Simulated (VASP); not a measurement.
Level of theory: AM05 GGA, VASP's PBE PAW potentials (set 64) (plane waves; VASP 6.6.1).

Input for VASP

File POSCAR:
```
Gd
1
    1.7939291948    -3.1071763024     0.0000000000
    1.7939291948     3.1071763024     0.0000000000
    0.0000000000     0.0000000000     5.6307705799
Gd
2
Direct
  0.3333330000   0.6666670000   0.2500000000
  0.6666670000   0.3333330000   0.7500000000
```

**INCAR**
```
! general
SYSTEM =Gd
PREC   =Accurate
ENCUT  =520   ! plane-wave cut-off (eV)
LREAL  =F   ! projection in real space or not
LASPH  =T

! electronic loop
EDIFF  =1E-7   ! SCF stop (eV)
NELM   =100   ! most electronic steps
ALGO   =Normal   ! blocked Davidson
LMAXMIX=6   ! l cut-off of mixed one-centre charges

! smearing
ISMEAR =1   ! Methfessel-Paxton
SIGMA  =0.1   ! width (eV)

! functional
GGA    =AM   ! AM05

! ions
IBRION =2   ! conjugate gradients
NSW    =30
ISIF   =4   ! ions and shape, fixed volume
EDIFFG =-0.01   ! ionic stop

! output
LWAVE  =F
LCHARG =F
```

KPOINTS:
```
Automatic mesh
0
G
  12 12 7
```

POTCAR, in this order: Gd_3 (PBE.64 set). Program: vasp_std.

The resulting files:

**OSZICAR**
```
       N       E                     dE             d eps       ncg     rms          rms(c)
DAV:   1     0.417112125016E+02    0.41711E+02   -0.89746E+03  1976   0.123E+03
DAV:   2    -0.760798679344E+01   -0.49319E+02   -0.48072E+02  2181   0.243E+02
DAV:   3    -0.953815266413E+01   -0.19302E+01   -0.18146E+01  2727   0.289E+01
DAV:   4    -0.957446895857E+01   -0.36316E-01   -0.35927E-01  2341   0.388E+00
DAV:   5    -0.957541034102E+01   -0.94138E-03   -0.94120E-03  2959   0.504E-01    0.233E+01
DAV:   6    -0.957086652988E+01    0.45438E-02   -0.22872E-02  2176   0.119E+00    0.139E+01
DAV:   7    -0.957526110045E+01   -0.43946E-02   -0.41083E-02  2156   0.159E+00    0.198E-01
DAV:   8    -0.957481604502E+01    0.44506E-03   -0.22069E-03  2301   0.360E-01    0.606E-02
DAV:   9    -0.957480739715E+01    0.86479E-05   -0.23026E-04  2462   0.114E-01    0.340E-02
DAV:  10    -0.957480523091E+01    0.21662E-05   -0.26200E-05  2397   0.366E-02    0.325E-02
DAV:  11    -0.957480533843E+01   -0.10752E-06   -0.42961E-06  2246   0.160E-02    0.218E-03
DAV:  12    -0.957480537388E+01   -0.35445E-07   -0.24917E-07  2289   0.368E-03
   1 F= -.95748054E+01 E0= -.95747728E+01  d E =-.957481E+01
       N       E                     dE             d eps       ncg     rms          rms(c)
DAV:   1    -0.957521782510E+01   -0.41249E-03   -0.14916E-02  1996   0.888E-01    0.753E-02
DAV:   2    -0.957501584275E+01    0.20198E-03   -0.24849E-04  2306   0.127E-01    0.491E-02
DAV:   3    -0.957493189199E+01    0.83951E-04   -0.11877E-04  2543   0.822E-02    0.254E-02
DAV:   4    -0.957493205201E+01   -0.16002E-06   -0.16151E-05  2566   0.286E-02    0.125E-02
DAV:   5    -0.957493192285E+01    0.12916E-06   -0.42373E-07  2583   0.499E-03    0.156E-03
DAV:   6    -0.957493192087E+01    0.19877E-08   -0.35337E-08  1163   0.145E-03
   2 F= -.95749319E+01 E0= -.95748274E+01  d E =-.126547E-03
       N       E                     dE             d eps       ncg     rms          rms(c)
DAV:   1    -0.957521047644E+01   -0.27855E-03   -0.12328E-02  1986   0.807E-01    0.684E-02
DAV:   2    -0.957504334648E+01    0.16713E-03   -0.20560E-04  2281   0.116E-01    0.448E-02
DAV:   3    -0.957497420934E+01    0.69137E-04   -0.97182E-05  2556   0.742E-02    0.237E-02
DAV:   4    -0.957497424361E+01   -0.34269E-07   -0.13204E-05  2551   0.259E-02    0.115E-02
DAV:   5    -0.957497411448E+01    0.12913E-06   -0.35383E-07  2457   0.462E-03    0.163E-03
DAV:   6    -0.957497411730E+01   -0.28258E-08   -0.31592E-08  1088   0.137E-03
   3 F= -.95749741E+01 E0= -.95748046E+01  d E =-.168743E-03
```

### OUTCAR
```
------------------------ aborting loop because EDIFF is reached ----------------------------------------
  FORCE on cell =-STRESS in cart. coord.  units (eV):
  Direction    XX          YY          ZZ          XY          YZ          ZX
  --------------------------------------------------------------------------------------
  Total       -0.0921379     -0.0921379     -0.0874013      0.0000000      0.0000000      0.0000000
  in kB       -2.3516885     -2.3516882     -2.2307947      0.0000000      0.0000000      0.0000000
  external PRESSURE =      -2.3113904 kB  Pullay stress =       0.0000000 kB
  volume of cell :       62.77
      direct lattice vectors                 reciprocal lattice vectors
     1.791108400 -3.102290546  0.000000000     0.279156750 -0.161171235 -0.000000000
     1.791108400  3.102290546 -0.000000000     0.279156750  0.161171235 -0.000000000
     0.000000000 -0.000000000  5.648520203     0.000000000  0.000000000  0.177037519
 POSITION                                       TOTAL-FORCE (eV/Angst)
 -----------------------------------------------------------------------------------
      1.79111      1.03410      1.41213        -0.000000      0.000000      0.000000
      1.79111     -1.03410      4.23639         0.000000     -0.000000      0.000000
 -----------------------------------------------------------------------------------
    total drift:                                0.000000      0.000111     -0.000011
  FREE ENERGIE OF THE ION-ELECTRON SYSTEM (eV)
  ---------------------------------------------------
  free  energy   TOTEN  =        -9.5749741173 eV

  energy  without entropy=       -9.5744654476  energy(sigma->0) =       -9.57480456

 reached required accuracy - stopping structural energy minimisation
```
(Selected blocks of OUTCAR.)

**CONTCAR**
```
Gd
   1.00000000000000
     1.7911084003977880   -3.1022905458514702    0.0000000000000000
     1.7911084003977880    3.1022905458514702   -0.0000000000000000
     0.0000000000000000   -0.0000000000000000    5.6485202029444999
  Gd
     2
Direct
     0.3333330000000032    0.6666669999999968    0.2500000000000000
     0.6666669999999968    0.3333330000000032    0.7500000000000000
```

### OUTCAR
```
 val. band max:        3.3680603461   @ k =   0.2500   0.2500   0.4286

 cond. band min:       3.3788521128   @ k =   0.3333   0.1667   0.0000


 Fermi energy:         3.3741964395

 k-point     1 :       0.0000    0.0000    0.0000
  band No.  band energies     occupation
      1     -18.8977      2.00000
      2     -18.1424      2.00000
      3     -18.1424      2.00000
      4     -18.0060      2.00000
      5     -18.0060      2.00000
      6     -17.9617      2.00000
      7      -1.4427      2.00000
      8       1.2058      2.00000
      9       5.0285     -0.00000
     10       5.0972     -0.00000
     11       5.0972     -0.00000
     12       5.4050      0.00000
     13       5.8204      0.00000

 k-point     2 :       0.0833   -0.0000    0.0000
  band No.  band energies     occupation
      1     -18.8784      2.00000
      2     -18.1840      2.00000
      3     -18.1563      2.00000
      4     -18.0500      2.00000
      5     -18.0112      2.00000
      6     -17.9706      2.00000
      7      -1.2657      2.00000
      8       1.3752      2.00000
      9       4.6777     -0.00000
     10       4.7545     -0.00000
     11       5.2654     -0.00000
     12       5.6109      0.00000
     13       5.7354      0.00000

 k-point     3 :       0.1667    0.0000    0.0000
  band No.  band energies     occupation
      1     -18.8233      2.00000
      2     -18.2973      2.00000
      3     -18.1929      2.00000
      4     -18.1664      2.00000
      5     -18.0265      2.00000
      6     -17.9975      2.00000
      7      -0.7669      2.00000
      8       1.8159      2.00000
      9       4.0876     -0.00000
     10       4.1024     -0.00000
     11       5.1882     -0.00000
     12       5.7613      0.00000
     13       5.7759      0.00000

 k-point     4 :       0.2500    0.0000    0.0000
  band No.  band energies     occupation
      1     -18.7397      2.00000
      2     -18.4517      2.00000
      3     -18.3169      2.00000
...
```

The 4f electrons are frozen in the core of the lanthanide potential, so 4f levels and their magnetism are missing. The run is also not spin-polarised, though real Gd is ferromagnetic at low temperature. Gd is a metal: the band edges printed above are only the mesh levels nearest the Fermi energy, not the edges of a gap.

The compound is Gd in the hcp structure. This run relaxes it. Symmetry was kept, so distortions that lower it aren't found.
